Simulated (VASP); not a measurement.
Level of theory: RPBE GGA, VASP's PBE PAW potentials (set 64) (plane waves; VASP).

Input for VASP

KPOINTS:
```
Automatic mesh
0
Gamma
13 13 13
0 0 0
```

### INCAR
```
SYSTEM = CoAl
PREC = Accurate
ENCUT = 520
EDIFF = 1E-7
NELM = 100
ALGO = Normal
LREAL = .FALSE.
LASPH = .TRUE.
ISMEAR = 1
SIGMA = 0.1
GGA = RP
LMAXMIX = 4
LWAVE = .FALSE.
LCHARG = .FALSE.
ISIF = 2
```

**POSCAR**
```
CoAl
1
    2.8434057827     0.0000000000     0.0000000000
    0.0000000000     2.8434057827     0.0000000000
    0.0000000000     0.0000000000     2.8434057827
Al Co
1 1
Direct
  0.5000000000   0.5000000000   0.5000000000
  0.0000000000   0.0000000000   0.0000000000
```

POTCAR, in this order: Al Co (PBE.64 set). Program: vasp_std.

Predict the energy per atom (σ→0), pressure, band gap (on the k-mesh).

```yaml
energy per atom (σ→0): -5.579 eV/atom
band gap (on the k-mesh): none (metal, semimetal or under 0.01 eV)
pressure: 5.53 GPa
```

OSZICAR:
```
...
DAV:   7    -0.111785096156E+02    0.42480E+01   -0.31883E+01  1858   0.801E+01    0.195E+00
DAV:   8    -0.111728376500E+02    0.56720E-02   -0.21566E-01  1732   0.419E+00    0.127E+00
DAV:   9    -0.111593750993E+02    0.13463E-01   -0.47420E-02  2020   0.318E+00    0.293E-01
DAV:  10    -0.111589839723E+02    0.39113E-03   -0.14672E-03  2346   0.541E-01    0.146E-01
DAV:  11    -0.111589707290E+02    0.13243E-04   -0.23031E-05  1890   0.475E-02    0.197E-02
DAV:  12    -0.111589669855E+02    0.37434E-05   -0.18808E-05  1996   0.586E-02    0.584E-03
DAV:  13    -0.111589669699E+02    0.15614E-07   -0.31290E-07  1734   0.528E-03
   1 F= -.11158967E+02 E0= -.11158913E+02  d E =-.162593E-03
```

The compound is CoAl in the CsCl type structure. This cell is one point of a volume scan, at 0.97 of the reference volume. The run is not spin-polarised, so no magnetic state was tried.
